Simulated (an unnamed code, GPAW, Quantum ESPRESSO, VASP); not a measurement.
One structure in several programs: ZrNi5 (F-43m, 6 atoms in the cell)

Self-consistent single point.

```yaml
crystal:
  lattice:
    - [0.00000, 3.24604, 3.24604]
    - [3.24604, 0.00000, 3.24604]
    - [3.24604, 3.24604, 0.00000]
  atoms:
    - { symbol: Zr, position: [0.00000, 0.00000, 0.00000] }
    - { symbol: Ni, position: [0.25000, 0.25000, 0.25000] }
    - { symbol: Ni, position: [0.62347, 0.62347, 0.62347] }
    - { symbol: Ni, position: [0.12959, 0.62347, 0.62347] }
    - { symbol: Ni, position: [0.62347, 0.62347, 0.12959] }
    - { symbol: Ni, position: [0.62347, 0.12959, 0.62347] }
```
(All four runs started spin-polarised; those of the unnamed code, Quantum ESPRESSO and GPAW ended non-magnetic.)

Shared settings, as the unnamed code writes them: kpoints.mp_grid.grid = 6 6 6; scf.occupations.method = gaussian; scf.occupations.width = 0.02 Ry. Potentials and cutoffs stand in the table.

| code | model | pressure (GPa) | largest force (eV/Å) | cutoff |
|---|---|---|---|---|
| unnamed code | LDA (PW92), PAW files made with PBE | 5.52 | 0.243 | 30.9 Ry |
| Quantum ESPRESSO | LDA (PZ), PSlibrary PAW (LDA) pseudopotentials | 6.42 | 0.266 | 55 Ry |
| VASP | LDA (PZ), VASP's LDA PAW potentials (set 64) | 5.27 | 0.249 | 300 eV |
| GPAW | LDA (Perdew-Wang 92), GPAW PAW datasets LDA (gpaw-data 1.0.1) | 6.93 | 0.267 | 850 eV |

On the unnamed code's run: the starting moments vanished: the run ended non-magnetic, which need not be the lowest state. The program warned that a starting moment was not kept.

The spread over the programs that give each value: pressure within 1.66 GPa; largest force within 0.024 eV/Å.

The unnamed code's pressure is given at a fixed set of plane waves, as the other plane-wave codes print theirs; with its correction for the finite basis it is 5.60 GPa. The same LDA comes in different parametrisations, which differ slightly.

VASP's run is marked for a possible Pulay error in its stress at this cutoff; no cutoff test was made.

The starting cell comes from a database of computed structures (which also holds hypothetical and non-ambient phases and stackings), without a prior relaxation at this level. Its lattice was rescaled by a random factor within 2.5 % of one.

Left out of this page: FLEUR and SIESTA (not drawn, or without a comparable value).

Keys are those of the unnamed code.
